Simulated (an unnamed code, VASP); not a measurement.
# SnGe in two plane-wave programs, part 2 of 2

Wanted: the spread between two codes on one cell, functional and k mesh. The cell is generated by rule, not measured, and may not be a known phase. Of the first pair: The two relaxations start from unlike cells of this crystal (the structure described is the unnamed code's start), so only their ends are compared.

VASP 6.6.1 and the unnamed code.

So far: The structure; VASP: relaxation of cell and atoms, PBEsol, pair 1; the unnamed code: relaxation of cell and atoms, PBEsol, pair 1; Differences.

## (5) the unnamed code: relaxation of cell and atoms, PBEsol, pair 2

Level of this step: the unnamed code beside VASP: Kohn-Sham DFT, plane waves, PBEsol (unnamed code).

The relaxed volume is the usual yardstick between codes: in a stiff, nearly cubic crystal its relative difference is about their pressure difference at one cell divided by the bulk modulus. Its start cell is another than that of the pair before, and may be another structure of the material.

The cell is taken from a series of runs on this material, whose earlier steps may have relaxed, scaled, displaced or heated it; both programs get it as it stands.

input.yaml reads:

```yaml
crystal:
  lattice:
    - [0.0, 2.8522159423, 2.8522159423]
    - [2.8522159423, 0.0, 2.8522159423]
    - [2.8522159423, 2.8522159423, 0.0]
  atoms:
    - { symbol: Sn, position: [0.0, 0.0, 0.0] }
    - { symbol: Ge, position: [0.5, 0.5, 0.5] }
kpoints:
  mp_grid: { grid: [12, 12, 12] }
hamiltonian:
  xc: pbesol
scf:
  occupations: { method: methfessel_paxton, width: 0.15 }
output:
  forces: true
  stress: true
  eigenvalues: true
relax:
  adjacent_minimum: "off"
  f_tol: 0.001
  max_steps: 60
  cell: { stress_tol: 0.01 }
```

Command:

```bash
> dft run input.yaml --threads 4 --pin off --max-ram 7168MiB --backend cpu --events-out ev --progress --plain --runs-dir out
```

Numbers of over 12 decimals in the logs are rounded to 6 here.

Log:

```text
[...]
Crystal: 2 atoms, lattice volume = 46.406 Å³
Basis set: ecut = 420 eV, 893 PW (Γ), exchange–correlation on 54×54×54 points (8 copies of the dense FFT grid, shifted against one another)
Bands: 18, of which v1, the nominal top of the filled ones, is band 14 counted from 1 (13 counted from 0)
Symmetry: 48 space group operations
[...]
k-points: 72 of 1728
[...]
k-point 71: bands = [... 10 lower, 2.5305, 3.6316, 6.2155, 6.2155, 12.8837, 13.2665, 17.0914, 17.0914]
--- Relaxed structure (2 steps of the walk, 2 accepted, 1 SCFs on fresh bases) ---
[...]
cell:  # Å, volume = 46.3915 Å³
    - [0, 2.851912, 2.851912]
    - [2.851912, 0, 2.851912]
    - [2.851912, 2.851912, 0]
  atoms:
    - { symbol: Sn, position: [0, 0, 0] }
    - { symbol: Ge, position: [0.5, 0.5, 0.5] }
[key lines of the parts left out:]
SCF converged after 7 iterations
Free energy (F): -10203.025869 eV
Fermi energy:    10.446090 eV
P = ⅓ Tr σ = 0.0089 GPa (0.089 kbar)
```

Wall time 6.5 s (4 threads of Arm Neoverse N1, shared host); peak memory 0.39 GiB.

## (6) VASP: relaxation of cell and atoms, PBEsol, pair 2

The same cell, functional, mesh and smearing now go to VASP, with its own data sets.

INCAR reads:

```
SYSTEM = SnGe
PREC = Accurate
ENCUT = 500
EDIFF = 1E-07
NELM = 120
ISMEAR = 1
SIGMA = 0.15
LREAL = .FALSE.
ALGO = Normal
GGA = PS
NBANDS = 20
LORBIT = 11
LWAVE = .FALSE.
LCHARG = .FALSE.
ISIF = 3
IBRION = 2
NSW = 80
EDIFFG = -0.005
LASPH = .TRUE.
GGA_COMPAT = .FALSE.
NELMIN = 4
KPAR = 2
```

POSCAR reads:

```
SnGe
1.0
    0.0000000000      2.8522160000      2.8522160000
    2.8522160000      0.0000000000      2.8522160000
    2.8522160000      2.8522160000      0.0000000000
Sn Ge
1 1
Direct
    0.0000000000      0.0000000000      0.0000000000
    0.5000000000      0.5000000000      0.5000000000
```

KPOINTS reads:

```
Automatic mesh
0
Gamma
12 12 12
0 0 0
```

PAW data sets: Sn_d and Ge_d (PBE family, release 64).

Command:

```bash
> mpirun -np 2 vasp_std
```

Log:

```text
[banner, memory and clock lines left out]
running    2 mpi-ranks, on    1 nodes
[...]
[... a notice as in an earlier step ...]

 LDA part: xc-table for (Slater+PW92), standard interpolation
 POSCAR, INCAR and KPOINTS ok, starting setup
[...]
entering main loop
       N       E                     dE             d eps       ncg     rms          rms(c)
DAV:   1     0.194688738712E+03    0.19469E+03   -0.14280E+04  3076   0.303E+03
DAV:   2     0.175786317210E+02   -0.17711E+03   -0.17341E+03  2900   0.551E+02
DAV:   3    -0.806461487126E+01   -0.25643E+02   -0.25448E+02  3316   0.150E+02
DAV:   4    -0.897388119749E+01   -0.90927E+00   -0.90752E+00  3276   0.313E+01
[...]
DAV:  11    -0.894130690170E+01    0.44135E-06   -0.13617E-06  3852   0.183E-02    0.257E-03
DAV:  12    -0.894130670825E+01    0.19345E-06   -0.30829E-07  3008   0.789E-03    0.828E-04
DAV:  13    -0.894130671054E+01   -0.22910E-08   -0.32176E-08  1808   0.282E-03
   1 F= -.89413067E+01 E0= -.89413601E+01  d E =-.894131E+01
[...]
DAV:   4    -0.894131447686E+01    0.62781E-05   -0.18130E-05  3708   0.674E-02    0.428E-03
DAV:   5    -0.894131457913E+01   -0.10227E-06   -0.69218E-07  3760   0.108E-02    0.195E-03
DAV:   6    -0.894131456207E+01    0.17065E-07   -0.33212E-08  1760   0.249E-03
   2 F= -.89413146E+01 E0= -.89413728E+01  d E =-.785153E-05
 trial-energy change:   -0.000008  1 .order   -0.000002   -0.000029    0.000025
 step:   0.6807(harm=  0.5355)  dis= 0.00000  next Energy=    -8.941318 (dE=-0.116E-04)
[...]
N       E                     dE             d eps       ncg     rms          rms(c)
DAV:   1    -0.894138060855E+01   -0.66029E-04   -0.10928E-03  3352   0.580E-01    0.449E-02
DAV:   2    -0.894133178837E+01    0.48820E-04   -0.72163E-05  3680   0.153E-01    0.216E-02
DAV:   3    -0.894131807967E+01    0.13709E-04   -0.29621E-05  3708   0.881E-02    0.430E-03
DAV:   4    -0.894131651533E+01    0.15643E-05   -0.18574E-06  3728   0.216E-02    0.136E-03
DAV:   5    -0.894131637246E+01    0.14287E-06   -0.56485E-08  1772   0.353E-03    0.556E-04
DAV:   6    -0.894131636899E+01    0.34697E-08   -0.15331E-08  1588   0.183E-03
   3 F= -.89413164E+01 E0= -.89413731E+01  d E =-.965845E-05
[...]
reached required accuracy - stopping structural energy minimisation
```

OUTCAR, selected parts (step 6):

```text
  Total       -0.0012053     -0.0012053     -0.0012053      0.0000000      0.0000000     -0.0000000
  in kB       -0.0416533     -0.0416533     -0.0416533      0.0000000      0.0000000     -0.0000000
  external PRESSURE =      -0.0416533 kB  Pullay stress =       0.0000000 kB

 POSITION                                       TOTAL-FORCE (eV/Angst)
 -----------------------------------------------------------------------------------
      0.00000      0.00000      0.00000         0.000000      0.000000     -0.000000
      2.85128      2.85128      2.85128        -0.000000     -0.000000      0.000000
 -----------------------------------------------------------------------------------
    total drift:                                0.000000      0.000000      0.000000

  FREE ENERGIE OF THE ION-ELECTRON SYSTEM (eV)
  ---------------------------------------------------
  free  energy   TOTEN  =        -8.9413163690 eV

  energy  without entropy=       -8.9414865427  energy(sigma->0) =       -8.94137309

[... 1 part as in an earlier step ...]

[... 3 further parts left out ...]
[key lines of the parts left out:]
E-fermi :   7.0850
```

## (7) Side by side

Both answers:

| quantity | unnamed code | VASP | difference |
| --- | --- | --- | --- |
| volume (Å³) | 46.39 | 46.36 | +0.07 % |
| edge a after relaxation, in the typed setting (Å) | 4.033 | 4.032 | +0.02 % |

## (8) VASP: relaxation of cell and atoms, PBEsol, pair 3

The relaxed volume is the usual yardstick between codes: in a stiff, nearly cubic crystal its relative difference is about their pressure difference at one cell divided by the bulk modulus.

Changes to INCAR since step 6:

```diff
@@ -5,4 +5,4 @@
 NELM = 120
-ISMEAR = 1
-SIGMA = 0.15
+ISMEAR = 0
+SIGMA = 0.1
 LREAL = .FALSE.
```

POSCAR reads:

```
SnGe
1.0
    0.0000000000      2.8578210000      2.8578210000
    2.8578210000      0.0000000000      2.8578210000
    2.8578210000      2.8578210000      0.0000000000
Sn Ge
1 1
Direct
    0.0000000000      0.0000000000      0.0000000000
    0.5000000000      0.5000000000      0.5000000000
```

KPOINTS is that of step 6.

Command:

```bash
> mpirun -np 2 vasp_std
```

Log:

```text
[... set-up lines as in an earlier step ...]
 entering main loop
       N       E                     dE             d eps       ncg     rms          rms(c)
DAV:   1     0.194071195969E+03    0.19407E+03   -0.14234E+04  3164   0.304E+03
DAV:   2     0.179485455481E+02   -0.17612E+03   -0.17242E+03  2900   0.559E+02
DAV:   3    -0.805612406388E+01   -0.26005E+02   -0.25769E+02  3324   0.151E+02
DAV:   4    -0.897493782290E+01   -0.91881E+00   -0.91769E+00  3280   0.315E+01
[...]
DAV:  11    -0.894426719545E+01    0.46786E-06   -0.14605E-06  3868   0.184E-02    0.267E-03
DAV:  12    -0.894426699347E+01    0.20199E-06   -0.31030E-07  3048   0.785E-03    0.904E-04
DAV:  13    -0.894426699495E+01   -0.14852E-08   -0.33922E-08  1848   0.297E-03
   1 F= -.89442670E+01 E0= -.89412629E+01  d E =-.894427E+01
[...]
2 F= -.89446330E+01 E0= -.89416891E+01  d E =-.365956E-03
[...]
3 F= -.89446967E+01 E0= -.89417361E+01  d E =-.429738E-03
[...]
4 F= -.89446945E+01 E0= -.89417373E+01  d E =-.427548E-03
[...]
5 F= -.89446957E+01 E0= -.89417371E+01  d E =-.428746E-03
[...]
reached required accuracy - stopping structural energy minimisation
```

Hardware: 2 MPI ranks of Intel Xeon at 2.80GHz (Skylake/Cascade Lake), shared host.

OUTCAR, selected parts (step 8):

```text
  Total        0.0037981      0.0037981      0.0037981      0.0000000      0.0000000     -0.0000000
  in kB        0.1312682      0.1312682      0.1312682      0.0000000      0.0000000     -0.0000000
  external PRESSURE =       0.1312682 kB  Pullay stress =       0.0000000 kB

 POSITION                                       TOTAL-FORCE (eV/Angst)
 -----------------------------------------------------------------------------------
      0.00000      0.00000      0.00000        -0.000000     -0.000000      0.000000
      2.85120      2.85120      2.85120         0.000000      0.000000     -0.000000
 -----------------------------------------------------------------------------------
    total drift:                                0.000000      0.000000      0.000000

  FREE ENERGIE OF THE ION-ELECTRON SYSTEM (eV)
  ---------------------------------------------------
  free  energy   TOTEN  =        -8.9446957414 eV

  energy  without entropy=       -8.9387784309  energy(sigma->0) =       -8.94173709

[... 2 parts as in an earlier step ...]

[... 2 further parts left out ...]
[key lines of the parts left out:]
E-fermi :   7.0815
```

## (9) the unnamed code: relaxation of cell and atoms, PBEsol, pair 3

The same cell, functional, mesh and smearing now go to the unnamed code, which takes its cutoff from its data sets.

The cell is taken from a series of runs on this material, whose earlier steps may have relaxed, scaled, displaced or heated it; both programs get it as it stands.

input.yaml reads:

```yaml
crystal:
  lattice:
    - [0.0, 2.8578211077, 2.8578211077]
    - [2.8578211077, 0.0, 2.8578211077]
    - [2.8578211077, 2.8578211077, 0.0]
  atoms:
    - { symbol: Sn, position: [0.0, 0.0, 0.0] }
    - { symbol: Ge, position: [0.5, 0.5, 0.5] }
kpoints:
  mp_grid: { grid: [12, 12, 12] }
hamiltonian:
  xc: pbesol
scf:
  occupations: { method: gaussian, width: 0.1 }
output:
  forces: true
  stress: true
  eigenvalues: true
  write_density: true
  write_potential: true
  elf: true
  volumetric_format: npy
relax:
  adjacent_minimum: "off"
  f_tol: 0.005
  max_steps: 80
  cell: { stress_tol: 0.05 }
```

Command:

```bash
> dft run input.yaml --threads 4 --pin off --max-ram 7168MiB --backend cpu --events-out ev --progress --plain --runs-dir out
```

Log:

```text
[...]
Crystal: 2 atoms, lattice volume = 46.680 Å³
Basis set: ecut = 420 eV, 941 PW (Γ), exchange–correlation on 60×60×60 points (8 copies of the dense FFT grid, shifted against one another)
Bands: 18, of which v1, the nominal top of the filled ones, is band 14 counted from 1 (13 counted from 0)
Symmetry: 48 space group operations
[...]
k-points: 72 of 1728
[...]
k-point 71: bands = [... 10 lower, 2.5273, 3.6272, 6.2125, 6.2125, 12.8784, 13.2605, 17.0864, 17.0864]
--- Relaxed structure (3 steps of the walk, 3 accepted, 1 SCFs on fresh bases) ---
[...]
cell:  # Å, volume = 46.4063 Å³
    - [0, 2.852216, 2.852216]
    - [2.852216, 0, 2.852216]
    - [2.852216, 2.852216, 0]
  atoms:
    - { symbol: Sn, position: [0, 0, 0] }
    - { symbol: Ge, position: [0.500000, 0.500000, 0.500000] }
[key lines of the parts left out:]
SCF converged after 6 iterations
Free energy (F): -10203.029101 eV
Fermi energy:    10.436707 eV
P = ⅓ Tr σ = -0.0030 GPa (-0.030 kbar)
```

Run time: 8.7 s. Hardware: 4 threads of Arm Neoverse N1, shared host; peak memory 0.41 GiB.

## (10) Side by side

Both answers:

| quantity | unnamed code | VASP | difference |
| --- | --- | --- | --- |
| volume (Å³) | 46.41 | 46.36 | +0.11 % |
| edge a after relaxation, in the typed setting (Å) | 4.034 | 4.032 | +0.03 % |

## (11) Results

```yaml
difference_in_volume_relaxation_of_cell_and_atoms_pbesol_pair_1: -0.062 %
difference_in_volume_relaxation_of_cell_and_atoms_pbesol_pair_2: 0.066 %
difference_in_volume_relaxation_of_cell_and_atoms_pbesol_pair_3: 0.11 %
```

What this shows: The difference in volume is 0.11 % (relaxation of cell and atoms, PBEsol, pair 3), within the 1.2 % picked in this series as the mark of a large difference, as far as the stopping tolerances let one tell. Such differences can come from data sets, numerical settings and the points named under the comparisons, not from the functional's error against experiment.

[Lines on the potential files, build, host, timing and source positions are cut from VASP's logs without a mark.]

[Logs are printed without paths, hosts, clocks, repeated set-up lines and the standing remarks that a program may print on its own settings, such as how far it seeks lower states.]

[Hosts, paths, dates, database ids (printed as entryN), source tags and the programs' standing remarks are cut or masked in the printed files.]

[VASP runs that did not converge can be left out without a line of their own.]
